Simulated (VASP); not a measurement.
Method: rev-vdW-DF2, VASP's PBE PAW potentials (set 64) (plane waves; VASP 6.6.1).

Input for VASP

**KPOINTS**
```
Automatic mesh
0
Gamma
11 11 8
0 0 0
```

INCAR:
```
SYSTEM = AlB2
PREC = Accurate
ENCUT = 520
EDIFF = 1E-6
NELM = 100
ALGO = Normal
LREAL = .FALSE.
LASPH = .TRUE.
ISMEAR = 1
SIGMA = 0.1
GGA = MK
PARAM1 = 0.1234568
PARAM2 = 0.7114
ZAB_VDW = -1.8867
LUSE_VDW = .TRUE.
AGGAC = 0.0
LWAVE = .FALSE.
LCHARG = .FALSE.
IBRION = 2
ISIF = 3
NSW = 60
EDIFFG = -0.02
```

File POSCAR:
```
AlB2
1
    1.4970540774    -2.5929732658     0.0000000000
    1.4970540774     2.5929732658    -0.0000000000
   -0.0000000000     0.0000000000     3.2763819322
Al B
1 2
Direct
  0.0000000000   0.0000000000   0.0000000000
  0.3333330000   0.6666670000   0.5000000000
  0.6666670000   0.3333330000   0.5000000000
```

POTCAR, in this order: Al B (PBE.64 set). Program: vasp_std.

The resulting files:

OSZICAR:
```
       N       E                     dE             d eps       ncg     rms          rms(c)
DAV:   1     0.789502082979E+01    0.78950E+01   -0.38688E+03  1336   0.871E+02
DAV:   2    -0.164472699929E+02   -0.24342E+02   -0.23380E+02  1880   0.126E+02
DAV:   3    -0.167329467913E+02   -0.28568E+00   -0.27785E+00  1648   0.160E+01
DAV:   4    -0.167339485681E+02   -0.10018E-02   -0.10021E-02  1992   0.752E-01
DAV:   5    -0.167339488951E+02   -0.32696E-06   -0.32739E-06  1760   0.134E-02    0.557E+00
DAV:   6    -0.153230454256E+02    0.14109E+01   -0.31806E+00  1440   0.105E+01    0.256E+00
DAV:   7    -0.151316381956E+02    0.19141E+00   -0.10100E+00  1680   0.594E+00    0.903E-01
DAV:   8    -0.151319759324E+02   -0.33774E-03   -0.17629E-02  1408   0.144E+00    0.181E-01
DAV:   9    -0.151317671376E+02    0.20879E-03   -0.22095E-03  1784   0.297E-01    0.735E-02
DAV:  10    -0.151317714574E+02   -0.43198E-05   -0.51581E-05  1656   0.675E-02    0.211E-02
DAV:  11    -0.151317731281E+02   -0.16708E-05   -0.31126E-06  1720   0.194E-02    0.507E-03
DAV:  12    -0.151317730829E+02    0.45248E-07   -0.95828E-08   904   0.242E-03
   1 F= -.15131773E+02 E0= -.15131502E+02  d E =-.151318E+02
       N       E                     dE             d eps       ncg     rms          rms(c)
DAV:   1    -0.151328425812E+02   -0.10695E-02   -0.30061E-02  1376   0.218E+00    0.114E-01
DAV:   2    -0.151327225539E+02    0.12003E-03   -0.20053E-04  1848   0.120E-01    0.640E-02
DAV:   3    -0.151326688026E+02    0.53751E-04   -0.77397E-05  1552   0.702E-02    0.998E-03
DAV:   4    -0.151326647529E+02    0.40497E-05   -0.89731E-06  1496   0.199E-02    0.461E-03
DAV:   5    -0.151326647280E+02    0.24969E-07   -0.10110E-07   760   0.354E-03
   2 F= -.15132665E+02 E0= -.15132466E+02  d E =-.891645E-03
       N       E                     dE             d eps       ncg     rms          rms(c)
DAV:   1    -0.151330694140E+02   -0.40466E-03   -0.38143E-03  1392   0.780E-01    0.407E-02
DAV:   2    -0.151330551439E+02    0.14270E-04   -0.28056E-05  1808   0.439E-02    0.227E-02
DAV:   3    -0.151330508270E+02    0.43170E-05   -0.10465E-05  1560   0.252E-02    0.387E-03
DAV:   4    -0.151330507856E+02    0.41361E-07   -0.11258E-06   888   0.723E-03
   3 F= -.15133051E+02 E0= -.15132839E+02  d E =-.127770E-02
       N       E                     dE             d eps       ncg     rms          rms(c)
DAV:   1    -0.151331808146E+02   -0.12999E-03   -0.20332E-03  1784   0.397E-01    0.309E-02
DAV:   2    -0.151331392771E+02    0.41537E-04   -0.10574E-04  1688   0.704E-02    0.158E-02
DAV:   3    -0.151331320902E+02    0.71869E-05   -0.37623E-05  1600   0.378E-02    0.469E-03
DAV:   4    -0.151331319728E+02    0.11741E-06   -0.12446E-06   992   0.945E-03
   4 F= -.15133132E+02 E0= -.15132916E+02  d E =-.811872E-04
```

### OUTCAR
```
------------------------ aborting loop because EDIFF is reached ----------------------------------------
  FORCE on cell =-STRESS in cart. coord.  units (eV):
  Direction    XX          YY          ZZ          XY          YZ          ZX
  --------------------------------------------------------------------------------------
  Total        0.0000012      0.0000012      0.0058954     -0.0000000     -0.0000000     -0.0000000
  in kB        0.0000767      0.0000767      0.3677508     -0.0000000     -0.0000000     -0.0000000
  external PRESSURE =       0.1226347 kB  Pullay stress =       0.0000000 kB
  volume of cell :       25.68
      direct lattice vectors                 reciprocal lattice vectors
     1.501414987 -2.600526579 -0.000000000     0.333019188 -0.192268752 -0.000000000
     1.501414987  2.600526579 -0.000000000     0.333019188  0.192268752 -0.000000000
     0.000000000  0.000000000  3.289097329     0.000000000  0.000000000  0.304034785
 POSITION                                       TOTAL-FORCE (eV/Angst)
 -----------------------------------------------------------------------------------
      1.50141      2.60053     -0.00000         0.000000     -0.000000      0.000000
      1.50141      0.86684      1.64455         0.000000      0.000000     -0.000000
      1.50141     -0.86684      1.64455        -0.000000     -0.000000      0.000000
 -----------------------------------------------------------------------------------
    total drift:                                0.000000     -0.000000      0.000000
  FREE ENERGIE OF THE ION-ELECTRON SYSTEM (eV)
  ---------------------------------------------------
  free  energy   TOTEN  =       -15.1331319728 eV

  energy  without entropy=      -15.1324836267  energy(sigma->0) =      -15.13291586

 reached required accuracy - stopping structural energy minimisation
```
(Selected blocks of OUTCAR.)

CONTCAR:
```
AlB2
   1.00000000000000
     1.5014149869731370   -2.6005265787497782   -0.0000000000000000
     1.5014149869731370    2.6005265787497782   -0.0000000000000000
     0.0000000000000000    0.0000000000000000    3.2890973294840862
  Al              B
     1     2
Direct
     0.0000000000000000    1.0000000000000000    0.0000000000000000
     0.3333330000000032    0.6666669999999968    0.5000000000000000
     0.6666669999999968    0.3333330000000032    0.5000000000000000
```

File OUTCAR:
```
 val. band max:        9.8352069005   @ k =   0.1818   0.1818   0.3750

 cond. band min:       9.8702377216   @ k =   0.3636   0.1818   0.1250


 Fermi energy:         9.8468405648

 k-point     1 :       0.0000    0.0000    0.0000
  band No.  band energies     occupation
      1      -5.7271      2.00000
      2       4.7312      2.00000
      3       8.3928      2.00000
      4       8.3929      2.00000
      5       9.2300      2.00000
      6      13.4406      0.00000
      7      13.4407      0.00000
      8      17.0164      0.00000

 k-point     2 :       0.0909    0.0000    0.0000
  band No.  band energies     occupation
      1      -5.5725      2.00000
      2       4.8895      2.00000
      3       7.5458      2.00000
      4       7.9501      2.00000
      5       9.3623      2.00000
      6      13.3134      0.00000
      7      14.1802      0.00000
      8      17.2504      0.00000

 k-point     3 :       0.1818    0.0000    0.0000
  band No.  band energies     occupation
      1      -5.1102      2.00000
      2       5.3616      2.00000
      3       5.6825      2.00000
      4       7.0868      2.00000
      5       9.7701      1.96264
      6      12.8875      0.00000
      7      15.9051      0.00000
      8      17.0657      0.00000

 k-point     4 :       0.2727   -0.0000    0.0000
  band No.  band energies     occupation
      1      -4.3445      2.00000
      2       3.5764      2.00000
      3       6.1363      2.00000
      4       6.2811      2.00000
      5      10.4228     -0.00000
      6      12.4046      0.00000
      7      15.0068      0.00000
      8      16.9291      0.00000

 k-point     5 :       0.3636    0.0000    0.0000
  band No.  band energies     occupation
      1      -3.2833      2.00000
      2       1.5378      2.00000
      3       5.7010      2.00000
      4       7.1741      2.00000
      5      11.1705     -0.00000
      6      12.1832      0.00000
      7      12.9361      0.00000
...
```

The compound is AlB2 in the AlB2 type structure. This run relaxes it. Symmetry was kept, so distortions that lower it aren't found. The start is the result of an earlier pass. The electron count is odd and the run is not spin-polarised, which forces a metal.
